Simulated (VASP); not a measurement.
Method: PBE GGA with D4 dispersion, VASP's PBE PAW potentials (set 64) (plane waves; VASP).

VASP input:

### POSCAR
```
GdN
2.4695820
  0.0000000000   1.0000001838   1.0000001838
  1.0000001838   0.0000000000   1.0000001838
  1.0000001838   1.0000001838   0.0000000000
Gd N
1 1
direct
  0.0000000000   0.0000000000   0.0000000000
  0.5000000000   0.5000000000   0.5000000000
```

**INCAR**
```
SYSTEM = GdN
PREC = Accurate
ENCUT = 520
EDIFF = 1E-7
NELM = 100
ALGO = Normal
LREAL = .FALSE.
LASPH = .TRUE.
ISMEAR = 0
SIGMA = 0.05
GGA = PE
IVDW = 13
LMAXMIX = 6
LWAVE = .FALSE.
LCHARG = .FALSE.
LORBIT = 11
ICHARG = 11
```

**KPOINTS**
```
k-points along high-symmetry lines
15
Line-mode
Reciprocal
  0.000000   0.000000   0.000000 ! GAMMA
  0.500000   0.000000   0.500000 ! X

  0.500000   0.000000   0.500000 ! X
  0.625000   0.250000   0.625000 ! U

  0.375000   0.375000   0.750000 ! K
  0.000000   0.000000   0.000000 ! GAMMA

  0.000000   0.000000   0.000000 ! GAMMA
  0.500000   0.500000   0.500000 ! L

  0.500000   0.500000   0.500000 ! L
  0.500000   0.250000   0.750000 ! W

  0.500000   0.250000   0.750000 ! W
  0.500000   0.000000   0.500000 ! X
```

POTCAR, in this order: Gd_3 N (PBE.64 set). Program: vasp_std. Read from the step before: CHGCAR.

What VASP printed:

### OSZICAR
```
       N       E                     dE             d eps       ncg     rms          rms(c)
DAV:   1     0.412775467694E+02    0.41278E+02   -0.69350E+03  1980   0.118E+03
DAV:   2    -0.106611195176E+02   -0.51939E+02   -0.47578E+02  2413   0.228E+02
DAV:   3    -0.135537163069E+02   -0.28926E+01   -0.26977E+01  2746   0.392E+01
DAV:   4    -0.136215289815E+02   -0.67813E-01   -0.64623E-01  2719   0.460E+00
DAV:   5    -0.136227252519E+02   -0.11963E-02   -0.11820E-02  2482   0.542E-01
DAV:   6    -0.136227760156E+02   -0.50764E-04   -0.50624E-04  2758   0.706E-02
DAV:   7    -0.136227766869E+02   -0.67126E-06   -0.67142E-06  2489   0.914E-03
DAV:   8    -0.136227767116E+02   -0.24773E-07   -0.24725E-07  2383   0.145E-03
   1 F= -.14325837E+02 E0= -.14323635E+02  d E =-.440403E-02
```

**OUTCAR**
```
 val. band max:        4.1285524301   @ k =   0.0000   0.0000   0.0000

 cond. band min:       4.1342909207   @ k =   0.5089   0.0179   0.5089



 k-point     1 :       0.0000    0.0000    0.0000
  band No.  band energies     occupation
      1     -15.5297      2.00000
      2     -15.5297      2.00000
      3     -15.5297      2.00000
      4      -8.7926      2.00000
      5       4.1286      1.10317
      6       4.1286      1.10317
      7       4.1286      1.10316
      8       7.1578      0.00000
      9       7.1578      0.00000
     10       7.1578      0.00000
     11       8.0339      0.00000

 k-point     2 :       0.0357    0.0000    0.0357
  band No.  band energies     occupation
      1     -15.5518      2.00000
      2     -15.5349      2.00000
      3     -15.5349      2.00000
      4      -8.7557      2.00000
      5       3.9302      2.00000
      6       4.0982      1.67686
      7       4.0982      1.67685
      8       7.0901      0.00000
      9       7.2483      0.00000
     10       7.2483      0.00000
     11       8.1365      0.00000

 k-point     3 :       0.0714    0.0000    0.0714
  band No.  band energies     occupation
      1     -15.6148      2.00000
      2     -15.5503      2.00000
      3     -15.5503      2.00000
      4      -8.6514      2.00000
      5       3.4503      2.00000
      6       4.0200      1.99863
      7       4.0200      1.99863
      8       6.9007      0.00000
      9       7.5053      0.00000
     10       7.5053      0.00000
     11       8.3376      0.00000

 k-point     4 :       0.1071    0.0000    0.1071
  band No.  band energies     occupation
      1     -15.7102      2.00000
      2     -15.5749      2.00000
      3     -15.5749      2.00000
      4      -8.4982      2.00000
      5       2.8769      2.00000
      6       3.9211      2.00000
      7       3.9211      2.00000
      8       6.6219      0.00000
      9       7.8958      0.00000
     10       7.8958      0.00000
...
```

The 4f electrons are frozen in the core of the lanthanide potential, so 4f levels, which can set the real gap, and their magnetism are missing. The density is held fixed in this step, so its total energy and stress have no physical meaning.

This run, without spin polarisation, gives a metal: the "val. band max" and "cond. band min" that VASP prints are only the levels just below and above the Fermi level, and their small difference is no band gap.

The compound is GdN in the rock salt structure. It was relaxed first.
